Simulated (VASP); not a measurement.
**LuSb (zincblende), r²SCAN single-point calculation: the unnamed code's output and VASP's**

```
Lu Sb
1.0
     0.00000    3.40204    3.40204
     3.40204    0.00000    3.40204
     3.40204    3.40204    0.00000
Lu Sb
1 1
Direct
  0.00000 0.00000 0.00000
  0.25000 0.25000 0.25000
```

The unnamed code printed

```
SCF 1 converged in 7 iterations: F = -21244.263602 eV  dr2 = 5.26e-9
  greatest PAW one-centre occupation: 0.996 electrons in one spin orbital (limit 2), on the Lu atom at site 0 (counted from 0), in its partial waves of l = 0
NSCF: frozen V_eff on 6 k-points
SCF converged after 7 iterations
Free energy (F): -21244.263602 eV
Harris-Foulkes:  -21244.263602 eV  (|F-HF|=1.49e-8)
Internal energy: -21244.263602 eV  (E = F + TS)
E sigma→0 (E₀):  -21244.263602 eV
Fermi energy:    6.475602 eV
--- Per-component energies (eV) ---
  E_band       = -375.949876
  E_kinetic    = 623.571118
  E_local      = -10014.584912  (includes V_loc(G=0)·N_el)
  E_nonlocal   = 935.202658
  E_hartree    = 4298.750094
  E_xc         = -340.879204
  E_vxc        = -393.310003  (∫ρ·V_xc dr)
  E_paw        = -11987.271439  (= ΣΔE_a)
  E_vpaw       = -147.081077  (= ΣTr[D̂ρ^β])
  E_aug_tail   = 0.000012  (compensation charges beyond the density's cutoff)
  E_vtau       = 22.751065  (kinetic-family band-sum trace: ∫τ·v_τ [+ j·A + Jᵃ·Aᵃ] dr)
  E_ewald      = -4760.235489
  E_core_change = 1.183560  (= ΣΔE_core)
  E_smearing   = -0.000000  (= −TS)
  E_closure    = -0.000000  (closes the sum)
  Σ components = -21244.263602   (vs F -21244.263602, Δ=0.00e0)
--- Forces (eV/Å), atoms counted from 1 ---
  atom   1  Lu     0.00000000    -0.00000000    -0.00000000
  atom   2  Sb    -0.00000000     0.00000000    -0.00000000
  max |Σ_I F_I| component: 2.54e-16 eV/Å
--- Stress (GPa, compression-positive) ---
       -0.013079       0.000000      -0.000000
        0.000000      -0.013079       0.000000
       -0.000000       0.000000      -0.013079
  P = ⅓ Tr σ = -0.0131 GPa (-0.131 kbar)
--- Band table (eV; the first three rows and the last of 16) ---
  k-point 0: bands = ["-50.9452", "-21.0939", "-21.0939", "-21.0939", "-20.7248", "-20.7248", "-20.5999", "-20.5999", "-20.5999", "-1.9638", "1.9496", "1.9496", "1.9496", "1.9657", "1.9657", "1.9657", "1.9805", "6.1130", "6.1130", "6.1130", "9.9115", "10.0960", "10.0960", "13.6518"]
  k-point 1: bands = ["-50.9452", "-21.0888", "-21.0888", "-21.0723", "-20.7250", "-20.7250", "-20.6272", "-20.6055", "-20.6055", "-1.8002", "1.9499", "1.9507", "1.9507", "1.9638", "1.9638", "1.9658", "1.9810", "5.5568", "6.1765", "6.1765", "9.9789", "9.9789", "10.7723", "12.2004"]
  k-point 2: bands = ["-50.9451", "-21.0783", "-21.0783", "-21.0184", "-20.7254", "-20.7254", "-20.6924", "-20.6172", "-20.6172", "-1.4365", "1.9516", "1.9517", "1.9517", "1.9616", "1.9616", "1.9659", "1.9776", "4.7509", "6.2810", "6.2810", "10.0414", "10.0414", "10.4066", "11.8274"]
  k-point 15: bands = ["-50.9450", "-21.0543", "-21.0458", "-20.9770", "-20.7460", "-20.7262", "-20.7169", "-20.6567", "-20.6464", "-0.9664", "1.9390", "1.9536", "1.9582", "1.9594", "1.9605", "1.9610", "1.9737", "4.6356", "5.7216", "6.3710", "8.5067", "9.8527", "10.5338", "11.0359"]
```

Datasets and cutoffs are each program's own. VASP's cell holds 14 valence electrons and the unnamed code's 40. The unnamed code's stress includes a Pulay correction; VASP's doesn't.

Question: What does VASP give for the same cell and level of theory?

Answer: gap between bands v and c 1.85 eV; least direct gap 1.85 eV; pressure -0.2 GPa.

From OUTCAR

```
k-points           NKPTS =     16   k-points in BZ     NKDIM =     16   number of bands    NBANDS=     14

   NELECT =      14.0000    total number of electrons

   dimension x,y,z NGX =    36 NGY =   36 NGZ =   36
   dimension x,y,z NGXF=    72 NGYF=   72 NGZF=   72

  energy-cutoff  :      520.00
  volume of cell :       78.75
      direct lattice vectors                 reciprocal lattice vectors
     0.000000000  3.402038910  3.402038910    -0.146970688  0.146970688  0.146970688
     3.402038910  0.000000000  3.402038910     0.146970688 -0.146970688  0.146970688
     3.402038910  3.402038910  0.000000000     0.146970688  0.146970688 -0.146970688

 k-points in reciprocal lattice and weights: KPOINTS created by Atomic Simulation Env
   0.00000000  0.00000000  0.00000000       0.005
   0.16666667  0.00000000  0.00000000       0.037
   0.33333333  0.00000000  0.00000000       0.037
   0.50000000  0.00000000  0.00000000       0.019
   0.16666667  0.16666667  0.00000000       0.028
   0.33333333  0.16666667  0.00000000       0.111
   0.50000000  0.16666667  0.00000000       0.111
  -0.33333333  0.16666667  0.00000000       0.111
   ...

 E-fermi :   1.4176

 k-point     1 :       0.0000    0.0000    0.0000
  band No.  band energies     occupation
      1     -26.1090      2.00000
      2     -26.1089      2.00000
      3     -26.1089      2.00000
      4      -7.0294      2.00000
      5       1.0125      2.00000
      6       1.0125      2.00000
      7       1.0126      2.00000
      8       4.7986      0.00000
      9       4.9995      0.00000
     10       4.9995      0.00000
     11       8.5416      0.00000
     12       8.5416      0.00000
     13       8.5417      0.00000
     14       9.2272      0.00000

 k-point     2 :       0.1667    0.0000    0.0000
  band No.  band energies     occupation
      1     -26.1139      2.00000
      2     -26.1097      2.00000
      3     -26.1097      2.00000
      4      -6.8650      2.00000
      5       0.4532      2.00000
      6       1.0753      2.00000
      7       1.0753      2.00000
      8       4.8816      0.00000
      9       4.8816      0.00000
     10       5.6643      0.00000
     11       7.0899      0.00000
     12       8.3069      0.00000
     13       8.3070      0.00000
     14       8.9196      0.00000

 k-point     3 :       0.3333    0.0000    0.0000
  band No.  band energies     occupation
      1     -26.1239      2.00000
      2     -26.1113      2.00000
      3     -26.1113      2.00000
      4      -6.4994      2.00000
      5      -0.3601      2.00000
      6       1.1797      2.00000
      7       1.1798      2.00000
      8       4.9425      0.00000
      9       4.9425      0.00000
     10       5.2918      0.00000
     11       6.7209      0.00000
     12       7.2396      0.00000
     13       7.2397      0.00000
     14       9.4605      0.00000

 k-point     4 :       0.5000    0.0000    0.0000
  band No.  band energies     occupation
      1     -26.1288      2.00000
      2     -26.1121      2.00000
      3     -26.1120      2.00000
      4      -6.2927      2.00000
      5      -0.7066      2.00000
      6       1.2183      2.00000
      7       1.2184      2.00000
      8       4.6306      0.00000
      9       5.2489      0.00000
     10       5.2489      0.00000
     11       6.4798      0.00000
     12       6.4798      0.00000
     13       6.7673      0.00000
     14      10.9043      0.00000

 k-point     5 :       0.1667    0.1667    0.0000
  band No.  band energies     occupation
      1     -26.1141      2.00000
      2     -26.1107      2.00000
      3     -26.1107      2.00000
      4      -6.8094      2.00000
      5       0.3547      2.00000
      6       1.0771      2.00000
      7       1.0771      2.00000
      8       4.4285      0.00000
      9       5.1663      0.00000
     10       6.0167      0.00000
     11       7.4403      0.00000
     12       7.6261      0.00000
     13       7.6261      0.00000
     14       8.8167      0.00000

 k-point     6 :       0.3333    0.1667    0.0000
  band No.  band energies     occupation
      1     -26.1215      2.00000
      2     -26.1125      2.00000
      3     -26.1124      2.00000
      4      -6.5063      2.00000
      5      -0.2125      2.00000
      6       1.0618      2.00000
      7       1.1719      2.00000
      8       4.2116      0.00000
      9       5.2970      0.00000
     10       5.5485      0.00000
     11       6.8746      0.00000
     12       7.0916      0.00000
     13       7.6555      0.00000
     14       9.1675      0.00000

 ...

  Total       -0.0744099     -0.0744099     -0.0744099     -0.0000000      0.0000000     -0.0000000
  in kB       -1.5138880     -1.5138880     -1.5138880     -0.0000000      0.0000000     -0.0000000
  external PRESSURE =      -1.5138880 kB  Pullay stress =       0.0000000 kB

 POSITION                                       TOTAL-FORCE (eV/Angst)
 -----------------------------------------------------------------------------------
      0.00000      0.00000      0.00000         0.000000      0.000000      0.000000
      1.70102      1.70102      1.70102        -0.000000     -0.000000     -0.000000
 -----------------------------------------------------------------------------------
    total drift:                                0.000001      0.000001      0.000001

  FREE ENERGIE OF THE ION-ELECTRON SYSTEM (eV)
  ---------------------------------------------------
  free  energy   TOTEN  =       -65.2536251805 eV

  energy  without entropy=      -65.2536251805  energy(sigma->0) =      -65.25362518
```

Cost: the r2SCAN single point behind this (2 atoms in its input) took 74 s of wall time on one MPI rank of Intel Xeon Platinum 8488C. Launch command: `mpirun -np 1 vasp_std`. The host was shared with other jobs, which can slow a run.
